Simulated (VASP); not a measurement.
Input of a VASP 6.6.1 run:

Contents of INCAR:

```
SYSTEM = Al3AuN
PREC = Accurate ; ENCUT = 520
EDIFF = 1E-6 ; ISMEAR = -1
SIGMA = 0.05 ; LREAL = .FALSE.
LASPH = .TRUE. ; NELM = 80
ALGO = Normal ; ISIF = 2
LWAVE = .FALSE. ; LCHARG = .TRUE.
GGA = PE ; LELF = .TRUE.
LVHAR = .TRUE. ; NBANDS = 20
```

KPOINTS

```
regular mesh
0
G
  4 4 4
  0 0 0
```

Contents of POSCAR:

```
Al3AuN
1.0
    3.9996980000     -0.0073780000      0.0037230000
   -0.0073780000      3.9998640000     -0.0035630000
    0.0037230000     -0.0035630000      3.9974150000
Al N Au
3 1 1
Direct
    0.0121544866      0.9869549952      0.9837438118
    0.9923442909      0.4991439668      0.4921322785
    0.4783454817      0.5092265466     -0.0068205343
    0.4919542416     -0.0057003737      0.5056530643
    0.4975034634      0.4944194889      0.4942840339
```

Potentials or basis: VASP PAW PBE potentials, release 64 (Al, N, Au).

The run is started by

```sh
$ cat potpaw_PBE.64/Al/POTCAR potpaw_PBE.64/N/POTCAR potpaw_PBE.64/Au/POTCAR > POTCAR
$ mpirun -np 1 vasp_std > vasp.out
```

(1) What does it give for the band gap on the k mesh?

(2) Predict the pressure.

(3) Estimate the largest force.

Answers

(1) none (metal or under the smearing width).

(2) 90.6 GPa.

(3) 1.421 eV/Å.

Caveat: the k mesh is coarse (spacing up to 0.39 Å⁻¹), so the values aren't converged; the pressure on the cell as given is tens of GPa.

Time and hardware: the PBE single point behind this (5 atoms in its input) took 34 s of wall time on one MPI rank of Intel Xeon Platinum 8375C (Ice Lake). The host was shared, so the time is rough.
